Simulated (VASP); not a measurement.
All values below come from PBE GGA, VASP's PBE PAW potentials (set 64) (plane waves; VASP).

Input for VASP

INCAR:
```
LCHARG = .FALSE.
SYSTEM = Ga36N35
LWAVE = .TRUE.
LREAL = Auto   ! projection in real space or not
ISPIN = 2
NELM = 100   ! most electronic steps
ISYM = 0
ENCUT = 400
NUPDOWN = 1
NELMIN = 4
LASPH = .TRUE.   ! aspherical one-centre terms
LORBIT = 11   ! lm-projected
SIGMA = 0.05
LHYPERFINE = .TRUE.
LMAXMIX = 4
GGA = PE
ISMEAR = 0   ! Gaussian
NELECT = 281.0
MAGMOM = 71*0.0141
PREC = Normal
EDIFF = 1E-6   ! SCF stop (eV)
ALGO = Fast   ! Davidson, then RMM-DIIS
```

### POSCAR
```
Ga36N35
1
    4.8683178927    -8.4321738171     0.0000000000
    4.8683178927     8.4321738171     0.0000000000
    0.0000000000     0.0000000000    10.5562839806
Ga N
36 35
Direct
  0.2211228084   0.1103422088   0.2497138972
  0.1111519702   0.2220689026   0.9997527310
  0.2219083155   0.1110214052   0.7498104800
  0.1100798685   0.2215824493   0.5008812245
  0.2212189989   0.4432182944   0.2497808582
  0.1111783711   0.5555453765   0.0003239511
  0.2216719064   0.4440598572   0.7501481428
  0.1113556336   0.5560404073   0.5005354544
  0.2223215707   0.7774042277   0.2502933474
  0.1112112520   0.8887852825   0.0001930788
  0.2222057458   0.7778186760   0.7506090516
  0.1113789686   0.8884767198   0.5005446816
  0.5563230006   0.1102579647   0.2497134424
  0.4443832193   0.2218410343   0.9995373096
  0.5558108894   0.1109689816   0.7498129850
  0.4435121018   0.2202715358   0.5000976080
  0.5555176291   0.4437933780   0.2432393339
  0.4443939230   0.5553171126   0.9995661446
  0.5555116952   0.4441286201   0.7508048629
  0.4429781610   0.5565547168   0.5008888228
  0.5562658297   0.7783335275   0.2497854477
  0.4444073787   0.8887622535   0.0001354823
  0.5557757688   0.7780179829   0.7502878434
  0.4436079285   0.8884332202   0.5005248259
  0.8888447916   0.1104856912   0.2500678930
  0.7777671225   0.2219489246   0.9997889577
  0.8887249475   0.1108249804   0.7504964378
  0.7781831629   0.2214715605   0.5007169540
  0.8893145898   0.4431062098   0.2497634632
  0.7779433796   0.5552969873   0.9996155521
  0.8889827110   0.4439133691   0.7499988290
  0.7800154527   0.5564213940   0.5004854491
  0.8892830348   0.7782042316   0.2497398257
  0.7778713974   0.8887308733   0.0000105820
  0.8889326820   0.7778269663   0.7501336778
  0.7779988919   0.8893996008   0.5008598783
  0.2231552428   0.1126242564   0.4380025186
  0.1109644226   0.2217251055   0.1877591615
  0.2228709403   0.1111886482   0.9380260938
  0.1108640564   0.2220882288   0.6885596621
  0.2231287246   0.4436594810   0.4381023280
  0.1111413084   0.5550536114   0.1883943563
  0.2228457197   0.4447867980   0.9382801710
  0.1110769110   0.5554555513   0.6883508729
  0.2221050010   0.7776245333   0.4383269094
  0.1111038067   0.8885435687   0.1882940528
  0.2222275155   0.7776420794   0.9383669504
  0.1110192797   0.8888879427   0.6883290122
  0.5561760641   0.1125041778   0.4379931790
  0.4445865231   0.2219586690   0.1897444824
  0.5551887466   0.1111703079   0.9380163007
  0.4450790810   0.2234271122   0.6870296311
  0.4447136609   0.5548249819   0.1899013107
  0.5555807901   0.4441397857   0.9389588539
  0.4449673842   0.5547476076   0.6876725097
  0.5559744163   0.7765637557   0.4381050040
  0.4446038519   0.8885116466   0.1882578548
  0.5551658944   0.7769598774   0.9384343159
  0.4444850757   0.8887946511   0.6883528728
  0.8887953431   0.1107391322   0.4381095807
  0.7778406704   0.2216495829   0.1877928973
  0.8888803969   0.1108354404   0.9381229866
  0.7778219644   0.2219746952   0.6884350827
  0.8872758301   0.4435208586   0.4380303576
  0.7774016642   0.5547324502   0.1898311555
  0.8887926130   0.4446174566   0.9381976358
  0.7764847264   0.5546508770   0.6873824790
  0.8872260040   0.7765220222   0.4380633659
  0.7778446370   0.8883962126   0.1879308728
  0.8887023568   0.7768941686   0.9383261300
  0.7777402779   0.8886648016   0.6886145456
```

KPOINTS:
```
Automatic mesh
0
Gamma
1 1 1
0 0 0
```

POTCAR, in this order: Ga N (PBE.64 set). Program: vasp_gam. Read from the step before: WAVECAR.

What VASP printed:

OSZICAR:
```
       N       E                     dE             d eps       ncg     rms          rms(c)
DAV:   1    -0.429596431070E+03   -0.42960E+03   -0.12330E-06   544   0.278E-03    0.810E-04
RMM:   2    -0.429596431058E+03    0.12538E-07   -0.25572E-07   383   0.119E-03    0.451E-04
RMM:   3    -0.429596431045E+03    0.12913E-07   -0.38208E-08   168   0.506E-04    0.251E-04
RMM:   4    -0.429596431043E+03    0.16717E-08   -0.30374E-08   172   0.521E-04
   1 F= -.42959643E+03 E0= -.42958223E+03  d E =-.284048E-01  mag=     1.0000
```

File OUTCAR:
```
------------------------ aborting loop because EDIFF is reached ----------------------------------------
  FORCE on cell =-STRESS in cart. coord.  units (eV):
  Direction    XX          YY          ZZ          XY          YZ          ZX
  --------------------------------------------------------------------------------------
  Total      -27.6022210    -27.2355357    -31.9693459     -0.0579821      0.0128845      0.0095760
  in kB      -51.0264166    -50.3485495    -59.0996343     -0.1071878      0.0238187      0.0177026
  external PRESSURE =     -53.4915335 kB  Pullay stress =       0.0000000 kB
  volume of cell :      866.68
      direct lattice vectors                 reciprocal lattice vectors
     4.868317893 -8.432173817  0.000000000     0.102704879 -0.059296690  0.000000000
     4.868317893  8.432173817  0.000000000     0.102704879  0.059296690  0.000000000
     0.000000000  0.000000000 10.556283981     0.000000000  0.000000000  0.094730305
 POSITION                                       TOTAL-FORCE (eV/Angst)
 -----------------------------------------------------------------------------------
      1.61368     -0.93412      2.63605        -0.000039      0.000190      0.003122
      1.62223      0.93527     10.55367        -0.000009     -0.000024      0.002289
      1.62081     -0.93502      7.91521        -0.004167      0.002885     -0.001003
      1.61464      0.94021      5.28744         0.000582     -0.006143     -0.001545
      3.23469      1.87194      2.63676         0.000800     -0.002751      0.000475
      3.24582      3.74698      0.00342         0.001646     -0.008701      0.009278
      3.24099      1.87521      7.91878         0.003798     -0.003302     -0.000823
      3.24910      3.74966      5.28379        -0.002356     -0.001334      0.004024
      4.86698      4.68055      2.64217        -0.001223      0.007971      0.003196
      4.86830      6.55664      0.00204        -0.003378      0.005867     -0.001289
      4.86844      4.68502      7.92364        -0.007758     -0.008015     -0.008019
      4.86762      6.55262      5.28389         0.000363      0.001705     -0.001424
      3.24513     -3.76130      2.63605        -0.002413     -0.000975     -0.001323
      3.24339     -1.87651     10.55140         0.000374      0.009734      0.014485
      3.24610     -3.75098      7.91524        -0.003850     -0.006391     -0.006147
      3.23151     -1.88240      5.27917        -0.004602     -0.008459     -0.002465
      4.86496     -0.94208      2.56770         0.001798     -0.004086     -0.012586
      4.86691      0.93532     10.55170         0.007429      0.004444      0.026419
      4.86657     -0.93920      7.92571         0.006767      0.011954     -0.005310
      4.86604      0.95770      5.28752         0.009059     -0.003232     -0.012068
      6.49725      1.87251      2.63681        -0.003430     -0.006520     -0.000129
      6.49029      3.74688      0.00143        -0.008977     -0.007261      0.009517
      6.49333      1.87398      7.92025         0.001106     -0.000940     -0.004338
      6.48480      3.75084      5.28368         0.006811     -0.012107      0.003822
      4.86506     -6.56326      2.63979         0.003130      0.005940      0.006883
      4.86694     -4.68676     10.55406         0.012112      0.005061      0.000280
      4.86613     -6.55939      7.92245         0.001405     -0.006608     -0.004904
      4.86664     -4.69429      5.28571        -0.003992     -0.003187      0.003539
      6.48665     -3.76251      2.63657        -0.002460      0.008239     -0.004831
      6.49064     -1.87739     10.55223         0.011637      0.006833     -0.010083
      6.48896     -3.75290      7.91720         0.002581     -0.001869     -0.000044
      6.50620     -1.88538      5.28327        -0.008968      0.007167      0.007589
      8.11786     -0.93664      2.63632        -0.001643      0.006875      0.000148
      8.11355      0.93479      0.00011        -0.003991      0.001754     -0.000799
      8.11432     -0.93686      7.91862        -0.001148      0.009340     -0.002786
      8.11743      0.93935      5.28722        -0.000400     -0.009672      0.005574
      1.63468     -0.93202      4.62368        -0.002096     -0.007366     -0.001731
      1.61964      0.93395      1.98204         0.004788      0.000092      0.000270
      1.62631     -0.94172      9.90207         0.000936     -0.005323      0.006653
      1.62092      0.93786      7.26863         0.003642     -0.006815     -0.001037
      3.24614      1.85955      4.62473        -0.008867      0.002497     -0.003833
      3.24325      3.74315      1.98874         0.006406      0.001048      0.003468
      3.25025      1.87145      9.90475        -0.003388     -0.003473      0.002683
      3.24489      3.74708      7.26643        -0.000686      0.001888     -0.005429
      4.86700      4.68424      4.62710        -0.001013     -0.002994     -0.004744
      4.86660      6.55551      1.98769        -0.000912     -0.003773      0.002092
      4.86768      4.68335      9.90567         0.002583      0.000934      0.003661
      4.86787      6.55912      7.26620        -0.004132     -0.002737     -0.003626
      3.25535     -3.74112      4.62358        -0.005179      0.005475     -0.003995
      3.24495     -1.87724      2.00300         0.002218      0.006732     -0.000231
      3.24405     -3.74404      9.90197        -0.006450     -0.000957      0.006519
      3.25450     -1.86901      7.25248        -0.001929     -0.003373      0.009837
      4.86607      0.92848      2.00465        -0.000669      0.013550     -0.008521
      4.86696     -0.93969      9.91192         0.005377      0.004576     -0.003953
      4.86693      0.92569      7.25927         0.002631     -0.001452     -0.002098
      6.48722      1.86005      4.62476        -0.004461     -0.001996     -0.001863
      6.49003      3.74311      1.98730        -0.004463      0.000163      0.003746
      6.48521      1.87021      9.90638        -0.000100      0.002195     -0.007010
      6.49083      3.74650      7.26645         0.002190     -0.003189     -0.003321
      4.86605     -6.56071      4.62481        -0.000138     -0.001112      0.001705
      4.86584     -4.68990      1.98240         0.000324     -0.002095     -0.003442
      4.86693     -6.56061      9.90309         0.001963      0.001194      0.007649
      4.86733     -4.68700      7.26732        -0.001258      0.001649     -0.000570
      6.47874     -3.74182      4.62397         0.003203     -0.001259     -0.000775
      6.48525     -1.87759      2.00391         0.006909     -0.000807      0.001625
      6.49146     -3.74536      9.90388        -0.000634      0.003619      0.001425
      6.48039     -1.87054      7.25620        -0.000380      0.002027      0.000312
      8.09965     -0.93348      4.62432        -0.001599     -0.000209     -0.005632
      8.11179      0.93219      1.98385         0.001676      0.005224     -0.000455
      8.10865     -0.94279      9.90524         0.000328     -0.000638     -0.003251
      8.11259      0.93533      7.26921        -0.003415      0.002324     -0.004850
 -----------------------------------------------------------------------------------
    total drift:                               -0.050894     -0.010954     -0.483680
  FREE ENERGIE OF THE ION-ELECTRON SYSTEM (eV)
  ---------------------------------------------------
  free  energy   TOTEN  =      -429.5964310431 eV

  energy  without entropy=     -429.5680262103  energy(sigma->0) =     -429.58222863

 total charge

# of ion       s       p       d       tot
------------------------------------------
    1        0.982   1.335   0.354   2.671
    2        0.984   1.331   0.350   2.665
    3        0.985   1.328   0.350   2.663
    4        0.982   1.335   0.355   2.672
    5        0.982   1.334   0.354   2.670
    6        0.983   1.331   0.351   2.665
    7        0.985   1.329   0.350   2.664
    8        0.993   1.313   0.342   2.648
    9        0.982   1.331   0.352   2.665
   10        0.983   1.331   0.351   2.665
   11        0.984   1.332   0.352   2.668
   12        0.993   1.312   0.342   2.647
   13        0.982   1.335   0.355   2.672
...
```
(Selected blocks of OUTCAR.)

At this cut-off the stress carries a Pulay error, which pulls relaxed volumes low. The cell is charged, with a uniform compensating background.  The supercell is sampled at Γ alone, which is coarse: total energies, pressure and levels can be off, energies of defects by several tenths of an eV.

The cell is a supercell with a defect, built from GaN (wurtzite): vac_N, charge +2. The unpaired spin is not bound at the vacancy here: it spreads over the nitrogen atoms of the cell, with almost none on the gallium atoms beside the vacancy. The run thus describes a vacancy with a delocalised hole in the valence band, not a localised +2 state.
